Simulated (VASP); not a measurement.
Calculation: PBE GGA, VASP's PBE PAW potentials (set 64) (plane waves; VASP).

VASP ran on this input.

### KPOINTS
```
Automatic mesh
0
Gamma
10 10 10
0 0 0
```

**INCAR**
```
SYSTEM = PrS
PREC = Accurate; ENCUT = 400; LREAL = .False.
LASPH = .True.
EDIFF = 1E-6; NELM = 100; ALGO = Normal
LMAXMIX = 6
ISMEAR = 1; SIGMA = 0.1
GGA = PE
ISIF = 2
LWAVE = .False.; LCHARG = .False.
```

### POSCAR
```
PrS
1
    0.0000000000     2.9035900000     2.9035900000
    2.9035900000     0.0000000000     2.9035900000
    2.9035900000     2.9035900000     0.0000000000
Pr S
1 1
Direct
  0.0000000000   0.0000000000   0.0000000000
  0.5000000000   0.5000000000   0.5000000000
```

POTCAR, in this order: Pr_3 S (PBE.64 set). Program: vasp_std.

Output of the run:

**OSZICAR**
```
       N       E                     dE             d eps       ncg     rms          rms(c)
DAV:   1     0.904216942887E+02    0.90422E+02   -0.68022E+03  1128   0.102E+03
DAV:   2    -0.862165773844E+01   -0.99043E+02   -0.93938E+02  1332   0.238E+02
DAV:   3    -0.130262621258E+02   -0.44046E+01   -0.43496E+01  1548   0.481E+01
DAV:   4    -0.131723088939E+02   -0.14605E+00   -0.14556E+00  1676   0.865E+00
DAV:   5    -0.131746582940E+02   -0.23494E-02   -0.23473E-02  1512   0.108E+00    0.660E+00
DAV:   6    -0.129317256299E+02    0.24293E+00   -0.58714E-01  1316   0.517E+00    0.423E+00
DAV:   7    -0.129055087407E+02    0.26217E-01   -0.16432E-01  1752   0.304E+00    0.157E+00
DAV:   8    -0.129016995950E+02    0.38091E-02   -0.16164E-02  1380   0.941E-01    0.161E-01
DAV:   9    -0.129015158089E+02    0.18379E-03   -0.18489E-03  1500   0.309E-01    0.762E-02
DAV:  10    -0.129015947852E+02   -0.78976E-04   -0.20399E-04  1420   0.147E-01    0.348E-02
DAV:  11    -0.129015979715E+02   -0.31863E-05   -0.13817E-05  1704   0.311E-02    0.154E-02
DAV:  12    -0.129015977126E+02    0.25883E-06   -0.14021E-06  1072   0.914E-03
   1 F= -.12901598E+02 E0= -.12901439E+02  d E =-.476864E-03
```

File OUTCAR:
```
------------------------ aborting loop because EDIFF is reached ----------------------------------------
  FORCE on cell =-STRESS in cart. coord.  units (eV):
  Direction    XX          YY          ZZ          XY          YZ          ZX
  --------------------------------------------------------------------------------------
  Total       -0.0358719     -0.0358719     -0.0358719      0.0000000     -0.0000000      0.0000000
  in kB       -1.1738955     -1.1738955     -1.1738955      0.0000000     -0.0000000      0.0000000
  external PRESSURE =      -1.1738955 kB  Pullay stress =       0.0000000 kB
  volume of cell :       48.96
      direct lattice vectors                 reciprocal lattice vectors
     0.000000000  2.903590000  2.903590000    -0.172200621  0.172200621  0.172200621
     2.903590000  0.000000000  2.903590000     0.172200621 -0.172200621  0.172200621
     2.903590000  2.903590000  0.000000000     0.172200621  0.172200621 -0.172200621
  FREE ENERGIE OF THE ION-ELECTRON SYSTEM (eV)
  ---------------------------------------------------
  free  energy   TOTEN  =       -12.9015977126 eV

  energy  without entropy=      -12.9011208485  energy(sigma->0) =      -12.90143876
```
(Selected blocks of OUTCAR.)

The 4f electrons are frozen in the core of the lanthanide potential, so 4f levels, which can set the real gap, and their magnetism are missing.

The structure comes from a computed database's PrS entry (Fm-3m); how it stands against other phases isn't given here. The cell was not relaxed at this level. The electron count is odd and the run is not spin-polarised, which forces a metal.
